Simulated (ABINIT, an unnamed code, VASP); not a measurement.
# One structure in several programs: Os (P6_3/mmc, 2 atoms in the cell)

Self-consistent single point, at a second geometry (lattice scaled by 0.98). First geometry:

```xyz
2
Lattice="1.3650 -2.3642 0.0000 1.3650 2.3642 0.0000 0.0000 0.0000 4.3200" Properties=species:S:1:pos:R:3 pbc="T T T"
Os     1.3650     0.7881     1.0800
Os     1.3650    -0.7881     3.2400
```

Shared settings, as the unnamed code writes them: kpoints.mp_grid.grid = 11 11 6; scf.occupations.method = gaussian; scf.occupations.width = 0.01 Ry. Potentials and cutoffs stand in the table.

```tsv
code	model	ΔF from the first geometry (meV/atom)	pressure (GPa)	cutoff
VASP	PBE, VASP's PBE PAW potentials (set 64)	124.8	40.22	300 eV
ABINIT	PBE, PAW (JTH v2.0 PBE PAW)	129.1	41.71	20 Ha
unnamed code	PBE, default PAW files	126.7	41.01	30.9 Ry
```

For VASP (by 0.8 GPa) the energy change implies a higher mean pressure, against the two pressures, than for the other programs: a sign of finite-basis (Pulay) stress.

On the unnamed code's run: spin-orbit coupling is off. Spin polarisation is off.

The spread over the programs that give each value: ΔF from the first geometry within 4.3 meV/atom; pressure within 1.49 GPa.

The unnamed code's pressure is given at a fixed set of plane waves, as the other plane-wave codes print theirs; with its correction for the finite basis it is 41.13 GPa.

VASP's run is marked for a possible Pulay error in its stress at this cutoff; no cutoff test was made.

The starting cell has typed, rounded lattice constants, without a prior relaxation at this level. For this run, on top of that: lattice scaled by 0.98.

Left out of this page: Quantum ESPRESSO, GPAW, CP2K, Elk, FLEUR and SIESTA (not drawn, or without a comparable value).

Keys are those of the unnamed code.
